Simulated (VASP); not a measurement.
VASP runs on TaC (rock salt) share one base input (LDA (Ceperley-Alder, Perdew-Zunger), plane waves, VASP's LDA PAW potentials (set 64)) and change the settings named in each case.

**KPOINTS**
```
Regular mesh
0
gamma
 12 12 12
0 0 0
```

### INCAR
```
ALGO = Normal
EDIFF = 1E-7
ENCUT = 700
ISIF = 2
ISMEAR = 1
LASPH = .TRUE.
LCHARG = .FALSE.
LMAXMIX = 6
LREAL = .FALSE.
LWAVE = .FALSE.
NELM = 100
PREC = Accurate
SIGMA = 0.1
SYSTEM = TaC
```

### POSCAR
```
TaC
1
    0.0000000000     2.2300000000     2.2300000000
    2.2300000000     0.0000000000     2.2300000000
    2.2300000000     2.2300000000     0.0000000000
Ta C
1 1
Direct
  0.0000000000   0.0000000000   0.0000000000
  0.5000000000   0.5000000000   0.5000000000
```

POTCAR, in this order: Ta_pv C (LDA.64 set). Program: vasp_std.

```json
[
 {"change": "base run", "E (eV/atom)": "-12.1368", "P (GPa)": "-8.92", "electronic steps": "13"},
 {"change": "NBANDS = 9, NEDOS = 601", "E (eV/atom)": "-12.1366", "P (GPa)": "-8.92", "electronic steps": "15"},
 {"change": "NBANDS = 10, NEDOS = 601", "E (eV/atom)": "-12.1368", "P (GPa)": "-8.92", "electronic steps": "13"},
 {"change": "NBANDS = 12, NEDOS = 601", "E (eV/atom)": "-12.1368", "P (GPa)": "-8.93", "electronic steps": "13"},
 {"change": "NBANDS = 16, NEDOS = 601", "E (eV/atom)": "-12.1368", "P (GPa)": "-8.92", "electronic steps": "14"},
 {"change": "NBANDS = 24, NEDOS = 601", "E (eV/atom)": "-12.1368", "P (GPa)": "-8.93", "electronic steps": "13"},
 {"change": "NBANDS = 40, NEDOS = 601", "E (eV/atom)": "-12.1368", "P (GPa)": "-8.92", "electronic steps": "13"},
 {"change": "NBANDS = 72, NEDOS = 601", "E (eV/atom)": "-12.1368", "P (GPa)": "-8.92", "electronic steps": "13"}
]
```

The compound is TaC in the rock salt structure. The cell was not relaxed at this level. The electron count is odd and the run is not spin-polarised, which forces a metal.
